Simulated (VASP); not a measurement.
VASP runs on MgAl2O4 (space group Fd-3m) share one base input (PBE GGA, plane waves, VASP's PBE PAW potentials (set 64)) and change the settings named in each case.

File POSCAR:
```
MgAl2O4
4.1298870
  0.0000000000   1.0000000000   1.0000000000
  1.0000000000   0.0000000000   1.0000000000
  1.0000000000   1.0000000000   0.0000000000
Mg Al O
2 4 8
Cart
  0.5000000000   0.5000000000   0.5000000000
  0.0000000000   0.0000000000   0.0000000000
  1.2500000000   0.7500000000   0.7500000000
  0.7500000000   0.7500000000   1.2500000000
  0.7500000000   1.2500000000   0.7500000000
  1.2500000000   1.2500000000   1.2500000000
  1.7225600000   1.7225600000   1.7225600000
  0.7774400000   1.2225600000   1.2225600000
  1.2774400000   1.2774400000   1.7225600000
  1.2225600000   0.7774400000   1.2225600000
  1.7225600000   1.2774400000   1.2774400000
  0.7774400000   0.7774400000   0.7774400000
  1.2774400000   1.7225600000   1.2774400000
  1.2225600000   1.2225600000   0.7774400000
```

**KPOINTS**
```
Automatic mesh
0
Gamma
4 4 4
0 0 0
```

INCAR:
```
LREAL = Auto
ISMEAR = 0   # Gaussian
EDIFF = 1E-6
ENCUT = 400
LCHARG = .FALSE.
GGA = PE
ISIF = 2
LASPH = .TRUE.
SIGMA = 0.05   # width (eV)
LWAVE = .FALSE.
PREC = Accurate
NELM = 100   # most electronic steps
ALGO = Normal
SYSTEM = MgAl2O4
```

POTCAR, in this order: Mg Al O (PBE.64 set). Program: vasp_std.

| change | E(σ→0) (eV/atom) | pressure (GPa) | largest force (eV/Å) |
|---|---|---|---|
| base run | -7.1077 | -11.31 | 0.052 |
| KPOINTS 4×4×4 Γ-centred mesh shifted by (0, 0, 0.5) | -7.1081 | -11.27 | 0.052 |
| NBANDS = 32 | -7.1077 | -11.32 | 0.053 |
| KPOINTS 11×11×11 Γ-centred mesh | -7.1080 | -11.28 | 0.051 |
| ENCUT = 200 | -7.3987 | -182.15 | 0.388 |

A cutoff of 200 eV is far too low for these potentials, oxygen's above all. The lower energy and the huge negative pressure in that row are errors of the too small basis, not a sign of stronger binding. With 64 valence electrons, 32 bands hold just the filled states, and the small changes in that row are numerical noise.

Energies of different potentials or functionals have different zeros.

Left out are runs that ran out of time, are held back, or changed the cell or the kind of run, fixed moments of cells without a moment, rows past the twelfth, gaps on odd meshes, pressures of charged cells and columns that move by less than the noise.

The structure comes from a computed database's MgAl2O4 entry; how it stands against other phases isn't given here. The cell was not relaxed at this level, forces remain on its atoms, its lattice was scaled by up to 2.5 %.
